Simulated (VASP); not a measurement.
Method: PBEsol GGA, VASP's PBE PAW potentials (set 64) (plane waves; VASP).

The input files of a VASP run:

### INCAR
```
SYSTEM  =  SrHfO3
PREC  =  Accurate; ENCUT  =  600; LREAL  =  .FALSE.
LASPH  =  .TRUE.
EDIFF  =  1E-7; NELM  =  100; ALGO  =  Normal
LMAXMIX  =  6
ISMEAR  =  0; SIGMA  =  0.05
GGA  =  PS
ISIF  =  2
LWAVE  =  .FALSE.; LCHARG  =  .FALSE.
```

File KPOINTS:
```
Automatic mesh
0
Gamma
6 6 6
0 0 0
```

### POSCAR
```
SrHfO3
1
    4.0964791643     0.0000000000     0.0000000000
    0.0000000000     4.0964791643     0.0000000000
    0.0000000000     0.0000000000     4.0964791643
Sr Hf O
1 1 3
Direct
  0.5000000000   0.5000000000   0.5000000000
  0.0000000000   0.0000000000   0.0000000000
  0.0000000000   0.5000000000   0.0000000000
  0.5000000000   0.0000000000   0.0000000000
  0.0000000000   0.0000000000   0.5000000000
```

POTCAR, in this order: Sr_sv Hf_pv O (PBE.64 set). Program: vasp_std.

Output of the run:

File OSZICAR:
```
       N       E                     dE             d eps       ncg     rms          rms(c)
DAV:   1     0.248716481692E+03    0.24872E+03   -0.23202E+04   920   0.180E+03
DAV:   2    -0.381308839210E+02   -0.28685E+03   -0.28156E+03  1271   0.389E+02
DAV:   3    -0.509656534877E+02   -0.12835E+02   -0.12814E+02  1348   0.796E+01
DAV:   4    -0.512621834588E+02   -0.29653E+00   -0.29643E+00  1465   0.900E+00
DAV:   5    -0.512660788970E+02   -0.38954E-02   -0.38953E-02  1195   0.836E-01    0.698E+01
DAV:   6    -0.452863111685E+02    0.59798E+01   -0.36504E+01  1095   0.341E+01    0.587E+01
DAV:   7    -0.451635689408E+02    0.12274E+00   -0.21883E+00  1165   0.983E+00    0.323E+01
DAV:   8    -0.451401092197E+02    0.23460E-01   -0.18460E-01  1327   0.382E+00    0.433E+00
DAV:   9    -0.451319946911E+02    0.81145E-02   -0.85867E-02  1174   0.177E+00    0.184E+00
DAV:  10    -0.451311410003E+02    0.85369E-03   -0.85403E-03  1208   0.604E-01    0.139E-01
DAV:  11    -0.451311805909E+02   -0.39591E-04   -0.43485E-04  1224   0.151E-01    0.187E-01
DAV:  12    -0.451311835937E+02   -0.30028E-05   -0.20451E-04  1404   0.969E-02    0.677E-02
DAV:  13    -0.451311857338E+02   -0.21401E-05   -0.16241E-05  1223   0.259E-02    0.158E-02
DAV:  14    -0.451311843028E+02    0.14310E-05   -0.72757E-06  1203   0.190E-02    0.317E-02
DAV:  15    -0.451311841404E+02    0.16248E-06   -0.10138E-06  1157   0.691E-03    0.440E-03
DAV:  16    -0.451311841236E+02    0.16724E-07   -0.81273E-08   838   0.216E-03
   1 F= -.45131184E+02 E0= -.45131184E+02  d E =-.251284E-11
```

OUTCAR:
```
------------------------ aborting loop because EDIFF is reached ----------------------------------------
  FORCE on cell =-STRESS in cart. coord.  units (eV):
  Direction    XX          YY          ZZ          XY          YZ          ZX
  --------------------------------------------------------------------------------------
  Total       -0.1047829     -0.1047829     -0.1047829      0.0000000      0.0000000      0.0000000
  in kB       -2.4421307     -2.4421307     -2.4421307      0.0000000      0.0000000      0.0000000
  external PRESSURE =      -2.4421307 kB  Pullay stress =       0.0000000 kB
  volume of cell :       68.74
      direct lattice vectors                 reciprocal lattice vectors
     4.096479164  0.000000000  0.000000000     0.244112068  0.000000000  0.000000000
     0.000000000  4.096479164  0.000000000     0.000000000  0.244112068  0.000000000
     0.000000000  0.000000000  4.096479164     0.000000000  0.000000000  0.244112068
  FREE ENERGIE OF THE ION-ELECTRON SYSTEM (eV)
  ---------------------------------------------------
  free  energy   TOTEN  =       -45.1311841236 eV

  energy  without entropy=      -45.1311841236  energy(sigma->0) =      -45.13118412
```
(Selected blocks of OUTCAR.)

The structure comes from a computed database's SrHfO3 entry (Pm-3m); how it stands against other phases isn't given here. It was relaxed first.
